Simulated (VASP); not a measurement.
Here is the system:

```
CELL_PARAMETERS angstrom
     -1.91536     1.91536     3.44255
      1.91536    -1.91536     3.44255
      1.91536     1.91536    -3.44255
ATOMIC_POSITIONS crystal
  Ba 0.00000 0.00000 0.00000
  O  0.39166 0.39166 0.00000
  O  0.60834 0.60834 0.00000
```

Method: PBEsol GGA, VASP's PBE PAW potentials (set 64) (plane waves; VASP 6.6.1). Run with 400 eV cut-off, 12×12×12 Γ-centred mesh, Fermi-Dirac smearing of 0.020 eV, potentials Ba_sv O.

At this cut-off the stress carries a Pulay error, which pulls relaxed volumes low.

Question: Give the stress tensor in GPa (positive for a compressed cell).

Answer: 
```
-6.29   0.00   0.00
 0.00  -6.29   0.00
 0.00   0.00  -5.60
```
The pressure is its mean diagonal, -6.06 GPa.

The structure comes from a computed database's BaO2 entry; how it stands against other phases isn't given here. The cell was not relaxed at this level.
